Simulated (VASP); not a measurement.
# SnGeTe3 (P1) in VASP: relaxation of cell and atoms with PBE

Aim: the relaxation of cell and atoms of SnGeTe3 with PBE.

All numbers are computed with VASP 6.6.1; they aren't measurements. Logs are shortened: lines on timing, memory, paths and dates and some standing lists are left out, and cuts for length are marked.

### Step 1. The crystal as given

The typed cell holds 10 atoms: a = 8.536 Å, b = 8.317 Å, c = 8.429 Å, α = 49.06°, β = 49.95°, γ = 51.41°.

The cell was built by a generator and needn't be a form met in nature.

### Step 2. Relaxation of cell and atoms, PBE

Input file INCAR:

```
SYSTEM = SnGeTe3
PREC     = Normal         ! precision mode
ENCUT    = 520            ! plane-wave cutoff, eV
EDIFF    = 1E-5           ! SCF threshold, eV
ISMEAR   = 0              ! smearing method
SIGMA    = 0.15           ! smearing width, eV
LREAL    = Auto         
LASPH    = .TRUE.         ! aspherical terms in the spheres
NELM     = 80             ! most SCF steps
ALGO     = Fast           ! electronic algorithm
ISIF     = 3              ! what is computed and relaxed
LWAVE    = .FALSE.        ! write WAVECAR
LCHARG   = .FALSE.        ! write CHGCAR
GGA      = PE             ! functional
IBRION   = 2              ! ionic algorithm
NSW      = 110            ! ionic steps
EDIFFG   = -0.03          ! ionic threshold
ISYM     = 0            
KPAR     = 8
```

Input file KPOINTS:

```
Automatic mesh
0
G
  4 4 4
  0 0 0
```

Input file POSCAR:

```
SnGeTe3
1.0
    3.7834178500      2.0210862200      7.3799327900
   -3.5274139500      1.9011524400      7.2881575800
    0.0241362500     -4.0766017000      7.3778404100
Sn Ge Te
2 2 6
Direct
    0.6921997700      0.6647724900      0.6332292200
    0.3016747300      0.3617889300      0.2902505700
    0.9741210400      0.9036315900      0.9463898000
    0.0643289500      0.0353189900      0.1092310800
    0.5766768100      0.2575180500      0.9081136800
    0.2705914800      0.8910095500      0.5387607000
    0.4328388300      0.7100931800      0.1420134900
    0.7456157000      0.1522078300      0.3730864000
    0.9027121400      0.5227817600      0.2697677000
    0.0647100000      0.4827839700      0.7155440200
```

Potentials or basis: VASP PAW PBE potentials, release 64 (Sn_d, Ge_d, Te).

Command:

```bash
$ cat potpaw_PBE.64/Sn_d/POTCAR potpaw_PBE.64/Ge_d/POTCAR potpaw_PBE.64/Te/POTCAR > POTCAR
$ mpirun -np 8 vasp_std > vasp.out
```

OUTCAR:

```text
SYSTEM = SnGeTe3
   PREC = Normal
   ENCUT = 520
   EDIFF = 1E-5
   ISMEAR = 0
   LREAL = Auto
   LASPH = .TRUE.
   NELM = 80
   ISIF = 3
   GGA = PE
   IBRION = 2
   NSW = 110
   EDIFFG = -0.03
   ISYM = 0

 ion  position               nearest neighbor table
   1  0.692  0.665  0.633-  10 2.89   5 2.96   9 3.00   6 3.23   8 3.29   7 3.51
   2  0.302  0.362  0.290-   5 2.83   9 2.86   7 2.95   6 3.10  10 3.29   8 3.38
   3  0.974  0.904  0.946-   9 2.61   6 2.68   5 2.83   4 2.84
   4  0.064  0.035  0.109-   8 2.24   7 2.61   3 2.84  10 2.95
   5  0.577  0.258  0.908-   3 2.83   2 2.83   1 2.96
   6  0.271  0.891  0.539-   3 2.68   2 3.10   1 3.23   7 3.66
   7  0.433  0.710  0.142-   4 2.61   2 2.95   8 3.44   1 3.51  10 3.56   6 3.66
   8  0.746  0.152  0.373-   4 2.24   1 3.29   2 3.38   7 3.44   9 3.49
   9  0.903  0.523  0.270-   3 2.61   2 2.86   1 3.00   8 3.49
  10  0.065  0.483  0.716-   1 2.89   4 2.95   2 3.29   7 3.56

IMPORTANT INFORMATION: All symmetrisations will be switched off!
NOSYMM: (Re-)initialisation of all symmetry stuff for point group C_1.

----------------------------------------------------------------------------------------

                                     Primitive cell

  volume of cell :     324.2140

  direct lattice vectors                    reciprocal lattice vectors
     3.783417850  2.021086220  7.379932790     0.134902613  0.080812693  0.044211463
    -3.527413950  1.901152440  7.288157580    -0.138785799  0.085546367  0.047722397
     0.024136250 -4.076601700  7.377840410     0.002157888 -0.165342102  0.044174718

  length of vectors
     8.535950335  8.317107110  8.429222568     0.163352563  0.169873795  0.171155114

  position of ions in fractional coordinates (direct lattice)
     0.692199770  0.664772490  0.633229220
     0.301674730  0.361788930  0.290250570
     0.974121040  0.903631590  0.946389800
     0.064328950  0.035318990  0.109231080
     0.576676810  0.257518050  0.908113680
     0.270591480  0.891009550  0.538760700
     0.432838830  0.710093180  0.142013490
     0.745615700  0.152207830  0.373086400
     0.902712140  0.522781760  0.269767700
     0.064710000  0.482783970  0.715544020

  ion indices of the primitive-cell ions
   primitive index   ion index
                 1           1
                 2           2
                 3           3
                 4           4
                 5           5
                 6           6
                 7           7
                 8           8
                 9           9
                10          10

----------------------------------------------------------------------------------------

 KPOINTS: Automatic mesh

Automatic generation of k-mesh.
 Grid dimensions read from file:
 generate k-points for:    4    4    4

[... 88 lines left out ...]
   GGA     = PE    functional components
   LHFCALC =     F    Hartree Fock is set to
   AEXX    =    0.0000 exact exchange contribution
   IVDW    =     0    specifies the selected vdW correction
   LEPSILON=     F    determine dielectric tensor
   LRPA    =     F    only Hartree local field effects (RPA)
 conjugate gradient relaxation of ions
 non-spin polarized calculation
 RMM-DIIS sequential band-by-band and
 Gauss-broadening in eV      SIGMA  =   0.15
  energy-cutoff  :      520.00
  volume of cell :      324.21
 maximum number of plane-waves:      8755
   NGX = 31   NGY = 31   NGZ = 31

--------------------------------------- Ionic step        1  -------------------------------------------

 number of electron      91.9999982 magnetization

 Free energy of the ion-electron system (eV)
  ---------------------------------------------------
  ext. energy  EPLUGINS =         0.00000000
  ---------------------------------------------------
  free energy    TOTEN  =       -34.82815960 eV

  energy without entropy =      -34.78566563  energy(sigma->0) =      -34.80691262

------------------------ aborting loop because EDIFF is reached ----------------------------------------

  FORCE on cell =-STRESS in cart. coord.  units (eV):
  Direction    XX          YY          ZZ          XY          YZ          ZX
  --------------------------------------------------------------------------------------
  -------------------------------------------------------------------------------------
  Total        6.9510730      8.9655321      2.2971714      5.6966505     -0.2235732     -0.7436948
  in kB       34.3503111     44.3052198     11.3519957     28.1512963     -1.1048381     -3.6751375
  external PRESSURE =      30.0025089 kB  Pullay stress =       0.0000000 kB
[... 75 lines left out ...]
--------------------------------------- Ionic step        3  -------------------------------------------

 number of electron      92.0000004 magnetization

 E-fermi :   4.6656     XC(G=0):  -8.8515

 val. band max:        4.6060658179   @ k =   0.0000   0.2500   0.2500
 cond. band min:       4.6750622894   @ k =  -0.2500   0.5000   0.2500
 fundamental gap:      0.0689964714
 Fermi energy:         4.6655587486

 k-point     1 :       0.0000    0.0000    0.0000
  band No.  band energies     occupation
      1     -20.2582      2.00000
      2     -20.2460      2.00000
      3     -20.2379      2.00000
      4     -20.2269      2.00000
      5     -20.2207      2.00000
      6     -20.2051      2.00000
[... 1420 lines left out ...]
  FREE ENERGIE OF THE ION-ELECTRON SYSTEM (eV)
  ---------------------------------------------------
  free  energy   TOTEN  =       -35.8797817767 eV

  energy  without entropy=      -35.8385595461  energy(sigma->0) =      -35.85917066

[... ionic steps 4 to 41 ...]

--------------------------------------- Ionic step       42  -------------------------------------------

 number of electron      92.0000015 magnetization

------------------------ aborting loop because EDIFF is reached ----------------------------------------
[... 83 lines left out ...]
--------------------------------------- Ionic step       44  -------------------------------------------

 number of electron      92.0000017 magnetization

 Free energy of the ion-electron system (eV)
  ---------------------------------------------------
  ext. energy  EPLUGINS =         0.00000000
  ---------------------------------------------------
  free energy    TOTEN  =       -37.00478371 eV

  energy without entropy =      -36.96560516  energy(sigma->0) =      -36.98519444

 E-fermi :   4.9506     XC(G=0):  -8.9726

 val. band max:        4.9069884753   @ k =   0.2500   0.2500   0.0000
 cond. band min:       4.9614794070   @ k =   0.0000   0.2500   0.2500
 fundamental gap:      0.0544909318
 Fermi energy:         4.9505970531

 k-point     1 :       0.0000    0.0000    0.0000
  band No.  band energies     occupation
      1     -20.0806      2.00000
      2     -20.0058      2.00000
      3     -20.0055      2.00000
      4     -19.9865      2.00000
      5     -19.9863      2.00000
      6     -19.9722      2.00000
[... 1420 lines left out ...]
  FREE ENERGIE OF THE ION-ELECTRON SYSTEM (eV)
  ---------------------------------------------------
  free  energy   TOTEN  =       -37.0047837079 eV

  energy  without entropy=      -36.9656051642  energy(sigma->0) =      -36.98519444

 reached required accuracy - stopping structural energy minimisation
```

OSZICAR:

```text
N       E                     dE             d eps       ncg     rms          rms(c)
DAV:   1     0.952510566530E+03    0.95251E+03   -0.40228E+04  4828   0.236E+03
DAV:   2     0.153202227953E+03   -0.79931E+03   -0.77462E+03  4032   0.734E+02
DAV:   3    -0.211109212613E+02   -0.17431E+03   -0.16981E+03  4561   0.214E+02
DAV:   4    -0.345675142027E+02   -0.13457E+02   -0.13277E+02  4705   0.666E+01
[... 434 lines left out ...]
       N       E                     dE             d eps       ncg     rms          rms(c)
DAV:   1    -0.370047909895E+02   -0.16819E-03   -0.15801E-02  4520   0.554E-01    0.456E-02
RMM:   2    -0.370047892020E+02    0.17875E-05   -0.35455E-04  4943   0.118E-01    0.240E-02
RMM:   3    -0.370047844247E+02    0.47774E-05   -0.13743E-04  5303   0.639E-02    0.917E-03
RMM:   4    -0.370047837079E+02    0.71677E-06   -0.20403E-05  2672   0.283E-02
  44 F= -.37004784E+02 E0= -.36985194E+02  d E =-.160069E-03
```

CONTCAR:

```text
SnGeTe3
   1.00000000000000
     3.6715977255041041    2.0826419685454542    7.3096488575189298
    -3.5752222337204964    2.0734580711918071    7.2548056926681452
     0.0564181130622496   -4.2045126637134969    7.2913192608615516
  Sn              Ge              Te
     2     2     6
Direct
     0.6711882502818128    0.6658488260393270    0.6616180879032445
     0.3341384830223559    0.3299785259591475    0.3244141145880726
     0.9482873538600484    0.9387597796272473    0.9366663285324650
     0.0560913907215109    0.0584245281590525    0.0479263529267520
     0.5707688797414801    0.2476014615141172    0.8968185408178221
     0.2609407936128840    0.8955397320636272    0.5589644681351010
     0.4330721304316875    0.7490123741018834    0.0888789229858618
     0.7448197618782874    0.1003160921935857    0.4260403559595959
     0.9092688304768299    0.5582392855216667    0.2474515603534987
     0.0968935759731069    0.4381857348203536    0.7376079277975779

  0.00000000E+00  0.00000000E+00  0.00000000E+00
  0.00000000E+00  0.00000000E+00  0.00000000E+00
  0.00000000E+00  0.00000000E+00  0.00000000E+00
  0.00000000E+00  0.00000000E+00  0.00000000E+00
  0.00000000E+00  0.00000000E+00  0.00000000E+00
  0.00000000E+00  0.00000000E+00  0.00000000E+00
  0.00000000E+00  0.00000000E+00  0.00000000E+00
  0.00000000E+00  0.00000000E+00  0.00000000E+00
  0.00000000E+00  0.00000000E+00  0.00000000E+00
  0.00000000E+00  0.00000000E+00  0.00000000E+00
```

Run time: 37 min. Hardware: 8 MPI ranks of Intel Xeon Platinum 8488C (Sapphire Rapids), shared host; peak memory 0.65 GiB.

Results:

| Property | Result |
| --- | --- |
| Free energy | -37.0048 eV |
| Relaxed volume | 33.17 Å³/atom |
| Relaxed cell | a = 8.441 Å, b = 8.349 Å, c = 8.417 Å, α = 51.26°, β = 50.96°, γ = 51.14° |
| Space group after relaxing (to 0.05 Å) | P-1 (No. 2) |
| Energy gained by relaxing | 217.7 meV/atom |
| Ionic steps | 44 |
| Pressure after relaxing | 0.0 GPa |
| Largest force after relaxing | 0.027 eV/Å |
| Band gap on the k mesh | none (metal or under the smearing width) |

Forces in eV/Å, atoms in the order of the input:
```
Sn   0.000 -0.002  0.001
Sn   0.002 -0.001  0.005
Ge   0.004  0.000 -0.010
Ge   0.012 -0.002  0.011
Te  -0.005 -0.010 -0.003
Te  -0.023  0.008 -0.011
Te  -0.003  0.004  0.005
Te   0.019 -0.005  0.000
Te  -0.011  0.005  0.004
Te   0.004  0.003 -0.001
```

The path:
```csv
step,energy change (eV),largest force (eV/Å),pressure (GPa),volume (Å³)
1,0.0000,5.4331,3.00,324.21
3,-1.0516,1.6601,-1.19,342.42
5,-1.7197,0.6507,0.16,321.26
7,-1.8957,1.2829,1.71,318.54
9,-2.0158,0.5405,0.44,325.89
11,-2.0433,0.3759,-0.38,332.28
13,-2.0934,0.3805,0.08,329.74
15,-2.1157,0.2402,0.13,329.87
17,-2.1168,0.4372,0.10,331.22
19,-2.1410,0.1787,-0.08,332.03
21,-2.1573,0.1483,0.04,330.75
23,-2.1634,0.1151,0.13,330.29
25,-2.1663,0.0969,-0.04,332.24
27,-2.1663,0.0972,-0.11,332.39
29,-2.1694,0.1039,0.01,331.58
31,-2.1713,0.0975,0.09,331.31
33,-2.1725,0.0755,0.11,331.36
35,-2.1741,0.0469,-0.08,332.48
37,-2.1753,0.0538,-0.12,332.33
39,-2.1758,0.0536,0.16,331.17
41,-2.1758,0.0556,0.12,331.24
43,-2.1765,0.0455,0.00,331.63
44,-2.1766,0.0269,0.02,331.67
```

Final structure:
```cif
data_structure
_symmetry_space_group_name_H-M 'P 1'
_symmetry_Int_Tables_number 1
_cell_length_a 8.4409
_cell_length_b 8.3495
_cell_length_c 8.4169
_cell_angle_alpha 51.261
_cell_angle_beta 50.962
_cell_angle_gamma 51.137
_cell_volume 331.67
loop_
_atom_site_label
_atom_site_type_symbol
_atom_site_fract_x
_atom_site_fract_y
_atom_site_fract_z
_atom_site_occupancy
Sn1 Sn 0.67119 0.66585 0.66162 1
Sn2 Sn 0.33414 0.32998 0.32441 1
Ge1 Ge 0.94829 0.93876 0.93667 1
Ge2 Ge 0.05609 0.05842 0.04793 1
Te1 Te 0.57077 0.24760 0.89682 1
Te2 Te 0.26094 0.89554 0.55896 1
Te3 Te 0.43307 0.74901 0.08888 1
Te4 Te 0.74482 0.10032 0.42604 1
Te5 Te 0.90927 0.55824 0.24745 1
Te6 Te 0.09689 0.43819 0.73761 1
```

Spin-orbit coupling is left out, which matters for the levels of Te.
